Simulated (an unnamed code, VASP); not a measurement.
**TeO2 (tellurite glass TeO2) in two plane-wave programs**

One calculation is typed for both programs; each brings its own data sets. How far apart do they land? Of the first pair: The structure shown is the start of the unnamed-code relaxation below; VASP solves that cell, so the two are compared at the walk's first step.

Main program and level: unnamed code; plane waves, with VASP 6.6.1 beside it; LDA.

**1. Set-up**

The cell holds 51 atoms: 17 Te and 34 O. Its edges and angles: a = 9.589 Å, b = 9.941 Å, c = 10.108 Å, α = 90.0°, β = 90.0°, γ = 90.0°. As first built, before any earlier steps moved the atoms or strained the cell (in the runner's words): 51 atoms (17 Te, 34 O) placed at random at 5.654 g/cm^3 and pushed apart to contact distance.

**2. The unnamed code: relaxation, LDA**

The unnamed code runs on its default PAW (the set named soft_2) files.

The two programs are compared at the cell with which this relaxation starts, whose forces are those of its first step.

Contents of input.yaml:

```yaml
crystal:
  lattice:
    - [9.58897, 0.0, 0.0]
    - [0.0, 9.94065, 0.0]
    - [0.0, 0.0, 10.10832]
  atoms:
    - { symbol: Te, position: [0.57308, 0.19138, 0.19871] }
    - { symbol: Te, position: [0.81111, 0.29833, 0.57552] }
    - { symbol: Te, position: [0.48384, 0.24094, 0.61355] }
    - { symbol: Te, position: [0.25678, 0.78417, 0.30813] }
    - { symbol: Te, position: [0.54554, 0.6882, 0.43844] }
    - { symbol: Te, position: [0.19991, 0.10323, 0.46454] }
    - { symbol: Te, position: [0.10807, 0.26942, 0.80816] }
    - { symbol: Te, position: [0.29556, 0.45563, 0.0622] }
    - { symbol: Te, position: [0.95346, 0.838, 0.50945] }
    - { symbol: Te, position: [0.41417, 0.02025, 0.9302] }
    - { symbol: Te, position: [0.63405, 0.87569, 0.73884] }
    - { symbol: Te, position: [0.69897, 0.75692, 0.15357] }
    - { symbol: Te, position: [0.16687, 0.44836, 0.47628] }
    - { symbol: Te, position: [0.95221, 0.58405, 0.94506] }
    - { symbol: Te, position: [0.76876, 0.24702, 0.93898] }
    - { symbol: Te, position: [0.5978, 0.56133, 0.87553] }
    - { symbol: Te, position: [0.20307, 0.74013, 0.74515] }
    - { symbol: O, position: [0.60124, 0.91982, 0.93038] }
    - { symbol: O, position: [0.7583, 0.16214, 0.1209] }
    - { symbol: O, position: [0.96184, 0.00738, 0.43681] }
    - { symbol: O, position: [0.34708, 0.77949, 0.47761] }
    - { symbol: O, position: [0.49539, 0.76919, 0.26961] }
    - { symbol: O, position: [0.58333, 0.37701, 0.5253] }
    - { symbol: O, position: [0.96016, 0.18599, 0.92405] }
    - { symbol: O, position: [0.7907, 0.38139, 0.74297] }
    - { symbol: O, position: [0.88507, 0.68018, 0.09816] }
    - { symbol: O, position: [0.68628, 0.14683, 0.61345] }
    - { symbol: O, position: [0.13245, 0.59115, 0.64519] }
    - { symbol: O, position: [0.2146, 0.12022, 0.77601] }
    - { symbol: O, position: [0.06608, 0.74069, 0.38339] }
    - { symbol: O, position: [0.41563, 0.13889, 0.46454] }
    - { symbol: O, position: [0.99164, 0.22139, 0.6294] }
    - { symbol: O, position: [0.10549, 0.87587, 0.63472] }
    - { symbol: O, position: [0.73077, 0.66699, 0.32035] }
    - { symbol: O, position: [0.77053, 0.66882, 0.854] }
    - { symbol: O, position: [0.36617, 0.5375, 0.90268] }
    - { symbol: O, position: [0.23141, 0.98296, 0.31374] }
    - { symbol: O, position: [0.2244, 0.2949, 0.98692] }
    - { symbol: O, position: [0.47958, 0.03632, 0.13849] }
    - { symbol: O, position: [0.63429, 0.83267, 0.52612] }
    - { symbol: O, position: [0.52669, 0.70281, 0.75428] }
    - { symbol: O, position: [0.16956, 0.25951, 0.36063] }
    - { symbol: O, position: [0.30061, 0.87587, 0.95674] }
    - { symbol: O, position: [0.28631, 0.35567, 0.5994] }
    - { symbol: O, position: [0.04641, 0.74577, 0.86456] }
    - { symbol: O, position: [0.58017, 0.629, 0.05925] }
    - { symbol: O, position: [0.1234, 0.55719, 0.0708] }
    - { symbol: O, position: [0.46467, 0.9743, 0.71834] }
    - { symbol: O, position: [0.28903, 0.53599, 0.36127] }
    - { symbol: O, position: [0.79067, 0.42025, 0.01087] }
    - { symbol: O, position: [0.51725, 0.3109, 0.06543] }
kpoints:
  mp_grid: { grid: [1, 1, 1] }
hamiltonian:
  xc: lda
scf:
  occupations: { method: fermi_dirac, width: 0.05 }
output:
  forces: true
  stress: true
relax:
  f_tol: 0.04
  max_steps: 60
  cell: { stress_tol: 0.1, fix: [alpha, beta, gamma] }
```

Launch:

```
> dft run input.yaml --threads 4 --pin off --max-ram 15360MiB --backend cpu --events-out ev --progress --plain --runs-dir out
```

Numbers of over 12 decimals in the logs are rounded to 6 here.

The log of the run:

```text
The last accepted step is kept in <dir> (removed where the run ends without a failure and the disk answers)
Engine: dft, x86_64-unknown-linux-gnu
Pseudopotentials: kind: paw
Pseudopotential: Te, paw, valence charge 16, recommended cutoff 420 eV (normal), Te.paw
Pseudopotential: O, paw, valence charge 6, recommended cutoff 420 eV (normal), O.paw
Functional definition: SPW92
  exchange = slater_x
  correlation = pw_c
Crystal: 51 atoms, lattice volume = 963.531 Å³
Basis set: ecut = 420 eV, 18845 PW (Γ)
Bands: 289, of which v1, the nominal top of the filled ones, is band 238 counted from 1 (237 counted from 0)
Symmetry: 1 space group operations
Space group: P1 (ITA 1), of the structure as read, at distance tolerance 9.9e-5 Å
k-points: 1
Non-local potential: Te, projectors of the file, l = 0: 2, l = 1: 2, l = 2: 2, l = 3: 2
Non-local potential: O, projectors of the file, l = 0: 2, l = 1: 2, l = 2: 1
PAW form: soft (Blöchl's): semilocal exchange-correlation on the pseudo side does not see the compensation charge
PAW frozen core: Te, regenerated for the run's functional, and the local potential with it (the file was generated under x = pbe(κ = 0.804, μ = 0.219515), c = pbe(β = 0.066725))
PAW frozen core: O, regenerated for the run's functional, and the local potential with it (the file was generated under x = pbe(κ = 0.804, μ = 0.219515), c = pbe(β = 0.066725))
PAW one-centre angular grid: Te, 590 points (default); XC on 64 Gauss nodes
PAW one-centre angular grid: O, 110 points (default); XC on 64 Gauss nodes
Initial density: superposition of atomic densities (neutral atoms: chi_scale 0, normalization atom), corrected by the library's trained network
Initial wavefunctions: pseudopotential atomic-orbital guess
Functional: x = slater, c = lda
SCF iter   1: F=—  HF=-134900.115270 eV  |F-HF|=—  |Δ(HF+E_count)|=         —  Δρ=1.39e-2  dr2=1.80e0  ethr=1.77e-3  ⟨swp⟩=6.0  Hψ=1272  notcnv=0
preconditioner: auto → Resta (q_TF=auto, 2.426 Å⁻¹)  ε∞=4.3  [insulator: Δε(μ)=2.630 eV  Ē_g=11.599 eV  σ=0.050 eV  W_gap=1.00  n_scr=250 (ndim 8)  ℏωp=20.9 eV  f_vac=0.214  D(μ)=0.00/eV (n_scr^D=0)  ε∞_Penn≈4.3]
SCF iter   2: F=—  HF=-134899.711840 eV  |F-HF|=—  |Δ(HF+E_count)|=   4.03e-1  Δρ=4.85e-3  dr2=1.31e-1  ethr=3.79e-4  ⟨swp⟩=2.0  Hψ=436  notcnv=0  defer=44
SCF iter   3: F=—  HF=-134899.681165 eV  |F-HF|=—  |Δ(HF+E_count)|=   3.07e-2  Δρ=1.94e-3  dr2=3.00e-2  ethr=2.76e-5  ⟨swp⟩=2.0  Hψ=370  notcnv=0  defer=44
SCF iter   4: F=—  HF=-134899.675583 eV  |F-HF|=—  |Δ(HF+E_count)|=   5.58e-3  Δρ=1.12e-3  dr2=1.31e-2  ethr=6.31e-6  ⟨swp⟩=2.0  Hψ=371  notcnv=0  defer=44
SCF iter   5: F=—  HF=-134899.673263 eV  |F-HF|=—  |Δ(HF+E_count)|=   2.32e-3  Δρ=2.47e-4  dr2=1.06e-3  ethr=2.75e-6  ⟨swp⟩=2.0  Hψ=371  notcnv=0  defer=44
SCF iter   6: F=—  HF=-134899.673230 eV  |F-HF|=—  |Δ(HF+E_count)|=   3.28e-5  Δρ=1.29e-4  dr2=2.38e-4  ethr=2.22e-7  ⟨swp⟩=2.0  Hψ=375  notcnv=0  defer=44
SCF iter   7: F=—  HF=-134899.673288 eV  |F-HF|=—  |Δ(HF+E_count)|=   5.80e-5  Δρ=9.61e-5  dr2=9.68e-5  ethr=5.00e-8  ⟨swp⟩=2.0  Hψ=397  notcnv=0  defer=44
SCF iter   8: F=—  HF=-134899.674149 eV  |F-HF|=—  |Δ(HF+E_count)|=   8.60e-4  Δρ=2.14e-5  dr2=6.66e-6  ethr=2.03e-8  ⟨swp⟩=2.0  Hψ=373  notcnv=0  defer=44
SCF iter   9: F=—  HF=-134899.674152 eV  |F-HF|=—  |Δ(HF+E_count)|=   3.68e-6  Δρ=1.99e-5  dr2=4.08e-6  ethr=1.40e-9  ⟨swp⟩=2.0  Hψ=391  notcnv=0  defer=44
SCF iter  10: F=—  HF=-134899.674153 eV  |F-HF|=—  |Δ(HF+E_count)|=   2.24e-7  Δρ=5.47e-6  dr2=4.58e-7  ethr=8.58e-10  ⟨swp⟩=2.0  Hψ=391  notcnv=0  defer=44
SCF iter  11: F=—  HF=-134899.674153 eV  |F-HF|=—  |Δ(HF+E_count)|=   3.13e-7  Δρ=3.00e-6  dr2=1.12e-7  ethr=2.10e-11  ⟨swp⟩=4.0  Hψ=909  notcnv=0
SCF iter  12: F=-134899.674153 eV  HF=-134899.674153 eV  |F-HF|=1.43e-8  |Δ(HF+E_count)|=   4.61e-8  Δρ=2.02e-6  dr2=4.20e-8  ethr=2.10e-11  ⟨swp⟩=4.0  Hψ=788  notcnv=0
SCF 1 converged in 12 iterations: F = -134899.674153 eV  dr2 = 4.20e-8
  greatest PAW one-centre occupation: 1.000 electrons in one spin orbital (limit 2), on the Te atom at site 6 (counted from 0), in its partial waves of l = 2
relax step   1: F+E_penalty+E_count = -134899.67415296 eV  Δ(F+E_penalty+E_count) = +0.000e0 eV  max|allowed force component| = 7.262e-1 eV/Å  Δτ_max = 0.0000 Å  P = -5.807 GPa  Ω = 963.531 Å³  fix = [alpha, beta, gamma]  reactions: alpha -0.345, beta +0.049, gamma -0.297 GPa/rad  (12 SCF iters, dr2 threshold 1.00e-7 eV, accepted)
Crystal: 51 atoms, lattice volume = 841.232 Å³
Basis set: ecut = 420 eV, 16437 PW (Γ)
Initial density: handed on by an earlier stage of this run
Initial wavefunctions: those handed on with the density
iter 1 solved again at ethr=2.23e-4 eV; its pass at ethr=3.10e-3 eV (dr2=1.06e0 eV) is discarded
SCF iter   1: F=—  HF=-134901.667729 eV  |F-HF|=—  |Δ(HF+E_count)|=         —  Δρ=1.38e-2  dr2=1.06e0  ethr=2.23e-4  ⟨swp⟩=3.0  Hψ=1539  notcnv=0
[...]
SCF converged after 6 iterations
Free energy (F): -134901.656329 eV
Harris-Foulkes:  -134901.656329 eV  (|F-HF|=4.07e-10)
Internal energy: -134901.656329 eV  (E = F + TS)
E sigma→0 (E₀):  -134901.656329 eV
Fermi energy:    8.252634 eV
--- Per-component energies (eV) ---
  E_band       = -5246.017863
  E_kinetic    = 9037.912992
  E_local      = -40476.517365  (includes V_loc(G=0)·N_el)
  E_nonlocal   = -3481.160976
  E_hartree    = 21191.210782
  E_xc         = -4566.572731
  E_vxc        = -4948.386016  (∫ρ·V_xc dr)
  E_paw        = -81678.312701  (= ΣΔE_a)
  E_vpaw       = -7760.366419  (= ΣTr[D̂ρ^β])
  E_aug_tail   = 0.080802  (compensation charges beyond the density's cutoff)
  E_ewald      = -34943.129702
  E_core_change = 14.832571  (= ΣΔE_core)
  E_smearing   = -0.000000  (= −TS)
  E_closure    = -0.000000  (closes the sum)
  Σ components = -134901.656329   (vs F -134901.656329, Δ=0.00e0)
--- Forces (eV/Å), atoms counted from 1 ---
  atom   1  Te     0.00572012     0.00353482     0.00462443
  atom   2  Te    -0.00044716    -0.00855472    -0.00261289
  atom   3  Te    -0.00172147    -0.00010669     0.00000020
  atom   4  Te     0.00247492    -0.01867080     0.00844404
  atom   5  Te    -0.00746904    -0.01275849    -0.00972171
  atom   6  Te    -0.00209924    -0.00372756    -0.00026483
  atom   7  Te     0.00879968     0.00545177     0.00586957
  atom   8  Te    -0.00207808     0.00016094     0.02040442
  atom   9  Te     0.00995763     0.01010114     0.00697391
  atom  10  Te     0.01142093     0.00608562    -0.00577363
  atom  11  Te    -0.00278692    -0.01331495     0.01588158
  atom  12  Te    -0.00683599    -0.00292415     0.00997951
  atom  13  Te     0.01199479     0.01246148    -0.01126853
  atom  14  Te     0.00125647    -0.00237432    -0.00259059
  atom  15  Te    -0.00174794    -0.00309701     0.00594110
  atom  16  Te     0.01133132     0.00980052     0.01081455
  atom  17  Te     0.00677603     0.01595076     0.00945364
  atom  18  O      0.00015983     0.00171628    -0.00497145
  atom  19  O      0.00067188    -0.00065257    -0.00515371
  atom  20  O     -0.00189276    -0.00532482    -0.00106402
  atom  21  O     -0.00329791     0.01269655     0.00173861
  atom  22  O      0.00544811    -0.00414821    -0.00489144
  atom  23  O      0.00110113    -0.00719731     0.00622581
  atom  24  O     -0.00521135    -0.00619915     0.00000003
[...]
atom  44  O      0.00070024    -0.00048222     0.00026673
  atom  45  O      0.00110620    -0.00051321     0.00635179
  atom  46  O      0.00493841    -0.00112688    -0.01184299
  atom  47  O     -0.00199033     0.00407675    -0.00339306
  atom  48  O      0.00540335     0.00431838    -0.00009520
  atom  49  O      0.00272186    -0.00168565    -0.00486953
  atom  50  O      0.00263070    -0.00181497     0.00006057
  atom  51  O      0.00134047    -0.00146564     0.00272937
  max |Σ_I F_I| component: 8.24e-5 eV/Å
--- Stress (GPa, compression-positive) ---
        0.040474       0.070599      -0.674532
        0.070599       0.033455       0.992636
       -0.674532       0.992636       0.021984
  P = ⅓ Tr σ = 0.0320 GPa (0.320 kbar)
--- Relaxed structure (25 steps of the walk, 22 accepted, 3 SCFs on fresh bases) ---
  F+E_penalty+E_count = -134901.65632865 eV   max|allowed force component| = 2.040e-2 eV/Å   (the final SCF, on the basis selected at the relaxed cell)
  cell:  # Å, volume = 805.3995 Å³
    - [9.173615, 0, 0]
    - [0, 9.319666, 0]
    - [0, 0, 9.420424]
  atoms:
    - { symbol: Te, position: [0.601791, 0.183667, 0.234886] }
    - { symbol: Te, position: [0.809520, 0.299088, 0.557028] }
    - { symbol: Te, position: [0.478119, 0.232610, 0.623577] }
    - { symbol: Te, position: [0.244535, 0.784038, 0.278959] }
    - { symbol: Te, position: [0.523542, 0.689719, 0.450424] }
    - { symbol: Te, position: [0.183934, 0.103175, 0.448232] }
    - { symbol: Te, position: [0.116332, 0.263705, 0.805027] }
    - { symbol: Te, position: [0.305465, 0.439417, 0.080855] }
    - { symbol: Te, position: [0.922891, 0.837874, 0.491911] }
    - { symbol: Te, position: [0.420250, 0.027698, 0.953403] }
    - { symbol: Te, position: [0.649861, 0.877912, 0.741189] }
    - { symbol: Te, position: [0.698129, 0.763743, 0.155584] }
    - { symbol: Te, position: [0.152992, 0.460494, 0.478436] }
    - { symbol: Te, position: [0.961433, 0.583041, 0.937729] }
    - { symbol: Te, position: [0.771888, 0.233253, 0.938564] }
    - { symbol: Te, position: [0.594708, 0.548061, 0.866795] }
    - { symbol: Te, position: [0.203054, 0.778104, 0.740084] }
    - { symbol: O, position: [0.610557, 0.915447, 0.946845] }
    - { symbol: O, position: [0.778541, 0.144641, 0.128171] }
    - { symbol: O, position: [0.937562, 0.016582, 0.409627] }
    - { symbol: O, position: [0.326140, 0.802528, 0.469686] }
    - { symbol: O, position: [0.482292, 0.757332, 0.262223] }
    - { symbol: O, position: [0.588961, 0.383163, 0.535156] }
    - { symbol: O, position: [0.962812, 0.158035, 0.907728] }
    - { symbol: O, position: [0.810981, 0.379100, 0.739184] }
    - { symbol: O, position: [0.886309, 0.680259, 0.099700] }
    - { symbol: O, position: [0.689492, 0.137479, 0.608877] }
    - { symbol: O, position: [0.139527, 0.604394, 0.651141] }
    - { symbol: O, position: [0.231780, 0.106464, 0.767799] }
    - { symbol: O, position: [0.049555, 0.734894, 0.369676] }
    - { symbol: O, position: [0.415800, 0.141930, 0.454820] }
    - { symbol: O, position: [1.008506, 0.224740, 0.608202] }
    - { symbol: O, position: [0.073326, 0.895563, 0.626562] }
    - { symbol: O, position: [0.725347, 0.669309, 0.337689] }
    - { symbol: O, position: [0.770332, 0.671960, 0.839606] }
    - { symbol: O, position: [0.371368, 0.516677, 0.902652] }
    - { symbol: O, position: [0.211411, 0.992217, 0.277546] }
    - { symbol: O, position: [0.231797, 0.269566, 0.999750] }
    - { symbol: O, position: [0.496540, 0.025693, 0.173023] }
    - { symbol: O, position: [0.617959, 0.854281, 0.523854] }
    - { symbol: O, position: [0.519642, 0.704879, 0.747331] }
    - { symbol: O, position: [0.165710, 0.276513, 0.345118] }
    - { symbol: O, position: [0.306414, 0.871013, 0.981398] }
    - { symbol: O, position: [0.278963, 0.355071, 0.604359] }
    - { symbol: O, position: [0.052589, 0.765874, 0.877361] }
    - { symbol: O, position: [0.582734, 0.620858, 0.058251] }
    - { symbol: O, position: [0.126270, 0.546847, 0.079735] }
    - { symbol: O, position: [0.473796, 0.989381, 0.732328] }
    - { symbol: O, position: [0.290217, 0.548109, 0.361105] }
    - { symbol: O, position: [0.806720, 0.414483, 0.015399] }
    - { symbol: O, position: [0.532054, 0.307221, 0.094088] }
```

The job ended after 98 s (4 threads of Intel Xeon Platinum 8375C at 2.90GHz (Ice Lake), shared host; peak memory 1.1 GiB).

Reading the cycles: dr2 is the Hartree energy of the density residual (eV), the measure of convergence; HF is the Harris–Foulkes estimate of the energy, which meets the free energy F at convergence.

[end of part 1 of 2]

[Lines on the potential files, build, host, timing and source positions are cut from VASP's logs without a mark.]

[Logs are printed without paths, hosts, clocks, repeated set-up lines and the standing remarks that a program may print on its own settings, such as how far it seeks lower states.]

[Hosts, paths, dates, database ids (printed as entryN), source tags and the programs' standing remarks are cut or masked in the printed files.]

[VASP runs that did not converge can be left out without a line of their own.]
